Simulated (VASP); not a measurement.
Computed with HSE06 screened hybrid, VASP's PBE PAW potentials (set 64) (plane waves; VASP).

VASP ran on this input.

**POSCAR**
```
AlN
1
    0.0000000000     2.1556275424     2.1556275424
    2.1556275424     0.0000000000     2.1556275424
    2.1556275424     2.1556275424     0.0000000000
Al N
1 1
Direct
  0.0000000000   0.0000000000   0.0000000000
  0.2500000000   0.2500000000   0.2500000000
```

INCAR:
```
AEXX=0.25
ALGO=Normal
EDIFF=1E-6
ENCUT=520
GGA=PE
HFSCREEN=0.2
ISIF=2
ISMEAR=0
ISYM=3
LASPH=.TRUE.
LCHARG=.FALSE.
LHFCALC=.TRUE.
LREAL=.FALSE.
LWAVE=.FALSE.
NELM=60
PREC=Accurate
PRECFOCK=Fast
SIGMA=0.05
SYSTEM=AlN
```

File KPOINTS:
```
Automatic mesh
0
Gamma
8 8 8
0 0 0
```

POTCAR, in this order: Al N (PBE.64 set). Program: vasp_std. Read from the step before: WAVECAR.

Output of the run:

OUTCAR:
```
 ion  position               nearest neighbor table
   1  0.000  0.000  0.000-   2 1.87   2 1.87   2 1.87   2 1.87
   2  0.250  0.250  0.250-   1 1.87   1 1.87   1 1.87   1 1.87
  LATTYP: Found a face centered cubic cell.
 ALAT       =     4.3112550848
 Subroutine PRICEL returns:
 Original cell was already a primitive cell.
 Subroutine GETGRP returns: Found 24 space group operations
The static configuration has the point symmetry T_d .
The dynamic configuration has the point symmetry T_d .
 Subroutine INISYM returns: Found 24 space group operations
 Subroutine IBZKPT returns following result:
 Found     29 irreducible k-points:

 Following reciprocal coordinates:
            Coordinates               Weight
  0.000000  0.000000  0.000000      1.000000
  0.125000  0.000000  0.000000      8.000000
  0.250000  0.000000  0.000000      8.000000
  0.375000  0.000000  0.000000      8.000000
  0.500000  0.000000  0.000000      4.000000
  0.125000  0.125000  0.000000      6.000000
  0.250000  0.125000  0.000000     24.000000
  0.375000  0.125000  0.000000     24.000000
  0.500000  0.125000  0.000000     24.000000
 -0.375000  0.125000  0.000000     24.000000
 -0.250000  0.125000  0.000000     24.000000
 -0.125000  0.125000  0.000000     12.000000
  0.250000  0.250000  0.000000      6.000000
  0.375000  0.250000  0.000000     24.000000
  0.500000  0.250000  0.000000     24.000000
 -0.375000  0.250000  0.000000     24.000000
 -0.250000  0.250000  0.000000     12.000000
  0.375000  0.375000  0.000000      6.000000
  0.500000  0.375000  0.000000     24.000000
 -0.375000  0.375000  0.000000     12.000000
  0.500000  0.500000  0.000000      3.000000
  0.375000  0.250000  0.125000     24.000000
  0.500000  0.250000  0.125000     48.000000
 -0.375000  0.250000  0.125000     24.000000
  0.500000  0.375000  0.125000     24.000000
 -0.375000  0.375000  0.125000     48.000000
 -0.250000  0.375000  0.125000     24.000000
 -0.375000  0.500000  0.125000     12.000000
 -0.250000  0.500000  0.250000      6.000000
 Subroutine IBZKPT_HF returns following result:
   k-points           NKPTS =     29   k-points in BZ     NKDIM =    512   number of bands    NBANDS=      8
   number of dos      NEDOS =    301   number of ions     NIONS =      2
   total plane-waves  NPLWV =  13824
   dimension x,y,z NGX =    24 NGY =   24 NGZ =   24
   dimension x,y,z NGXF=    48 NGYF=   48 NGZF=   48
   ions per type =               1   1
   PREC   = accura    normal or accurate (medium, high low for compatibility)
   ISTART =      1    job   : 0-new  1-cont  2-samecut
   ICHARG =      0    charge: 1-file 2-atom 10-const
   ISPIN  =      1    spin polarized calculation?
   LNONCOLLINEAR =      F non collinear calculations
   LSORBIT =      F    spin-orbit coupling
   INIWAV =      1    electr: 0-lowe 1-rand  2-diag
   ENCUT  =  520.0 eV  38.22 Ry    6.18 a.u.   5.67  5.67  5.67*2*pi/ulx,y,z
   NELM   =     60;   NELMIN=  2; NELMDL=  0     # of ELM steps
   EDIFF  = 0.1E-05   stopping-criterion for ELM
   LREAL  =      F    real-space projection
   NLSPLINE    = F    spline interpolate recip. space projectors
   LMAXMIX     =    2 max onsite mixed and CHGCAR
   VOSKOWN=      0    Vosko Wilk Nusair interpolation
   EDIFFG = 0.1E-04   stopping-criterion for IOM
   NSW    =      0    number of steps for IOM
   NBLOCK =      1;   KBLOCK =      1    inner block; outer block
   IBRION =     -1    ionic relax: 0-MD 1-quasi-New 2-CG
   NFREE  =      0    steps in history (QN), initial steepest desc. (CG)
   ISIF   =      2    stress and relaxation
   ISYM   =      3    0-nonsym 1-usesym 2-fastsym
   TEIN   =    0.0    initial temperature
   TEBEG  =    0.0;   TEEND  =   0.0 temperature during run
...
```

OSZICAR:
```
       N       E                     dE             d eps       ncg     rms          rms(c)
DAV:   1    -0.174078817440E+02   -0.17408E+02   -0.56159E-01   528   0.595E+00    0.905E+00
DAV:   2    -0.174108474933E+02   -0.29657E-02   -0.83534E-03   600   0.103E+00    0.605E+00
DAV:   3    -0.174102670963E+02    0.58040E-03   -0.14516E-04   656   0.128E-01    0.361E+00
DAV:   4    -0.174100552523E+02    0.21184E-03   -0.52981E-05   632   0.665E-02    0.210E+00
DAV:   5    -0.174099855235E+02    0.69729E-04   -0.17770E-05   632   0.418E-02    0.121E+00
DAV:   6    -0.174099623390E+02    0.23185E-04   -0.56459E-06   656   0.255E-02    0.702E-01
DAV:   7    -0.174099539165E+02    0.84225E-05   -0.21546E-06   488   0.162E-02    0.405E-01
DAV:   8    -0.174099516051E+02    0.23114E-05   -0.65841E-07   232   0.940E-03    0.238E-01
DAV:   9    -0.174099507499E+02    0.85519E-06   -0.38588E-07   240   0.683E-03
   1 F= -.17409951E+02 E0= -.17409951E+02  d E =-.147677E-10
```

OUTCAR:
```
------------------------ aborting loop because EDIFF is reached ----------------------------------------
  FORCE on cell =-STRESS in cart. coord.  units (eV):
  Direction    XX          YY          ZZ          XY          YZ          ZX
  --------------------------------------------------------------------------------------
  Total        1.0479085      1.0479085      1.0479085     -0.0000000      0.0000000     -0.0000000
  in kB       83.8074826     83.8074826     83.8074826     -0.0000000      0.0000000     -0.0000000
  external PRESSURE =      83.8074826 kB  Pullay stress =       0.0000000 kB
  volume of cell :       20.03
      direct lattice vectors                 reciprocal lattice vectors
     0.000000000  2.155627542  2.155627542    -0.231951017  0.231951017  0.231951017
     2.155627542  0.000000000  2.155627542     0.231951017 -0.231951017  0.231951017
     2.155627542  2.155627542  0.000000000     0.231951017  0.231951017 -0.231951017
  FREE ENERGIE OF THE ION-ELECTRON SYSTEM (eV)
  ---------------------------------------------------
  free  energy   TOTEN  =       -17.4099507499 eV

  energy  without entropy=      -17.4099507499  energy(sigma->0) =      -17.40995075

  exchange ACFDT corr.  =         0.00000000  see jH, gK, PRB 81, 115126
```
(Selected blocks of OUTCAR.)

**OUTCAR**
```
 val. band max:        5.3922373638   @ k =   0.0000   0.0000   0.0000

 cond. band min:      10.0057450622   @ k =   0.5000   0.5000   0.0000


 Fermi energy:         5.5936752180

 k-point     1 :       0.0000    0.0000    0.0000
  band No.  band energies     occupation
      1     -11.3284      2.00000
      2       5.3922      2.00000
      3       5.3922      2.00000
      4       5.3922      2.00000
      5      11.3521      0.00000
      6      20.0782      0.00000
      7      20.0782      0.00000
      8      20.0782      0.00000

 k-point     2 :       0.1250    0.0000    0.0000
  band No.  band energies     occupation
      1     -11.0734      2.00000
      2       4.1423      2.00000
      3       5.3044      2.00000
      4       5.3044      2.00000
      5      12.3183      0.00000
      6      19.5038      0.00000
      7      20.2779      0.00000
      8      20.2779      0.00000

 k-point     3 :       0.2500    0.0000    0.0000
  band No.  band energies     occupation
      1     -10.3725      2.00000
      2       1.8143      2.00000
      3       5.1061      2.00000
      4       5.1061      2.00000
      5      13.7301      0.00000
      6      18.4869      0.00000
      7      19.7777      0.00000
      8      19.7777      0.00000

 k-point     4 :       0.3750    0.0000    0.0000
  band No.  band energies     occupation
      1      -9.4834      2.00000
      2      -0.2557      2.00000
      3       4.9247      2.00000
      4       4.9247      2.00000
      5      14.4814      0.00000
      6      17.6817      0.00000
      7      18.8201      0.00000
      8      18.8201      0.00000

 k-point     5 :       0.5000    0.0000    0.0000
  band No.  band energies     occupation
      1      -9.0185      2.00000
      2      -1.1395      2.00000
      3       4.8540      2.00000
      4       4.8540      2.00000
      5      14.6790      0.00000
      6      17.3547      0.00000
      7      18.4443      0.00000
...
```

The compound is AlN in the zinc blende structure, a metastable form; wurtzite is the usual one. This cell is one point of a volume scan, at 0.94 of the reference volume. The cell's shape comes from a PBE relaxation.
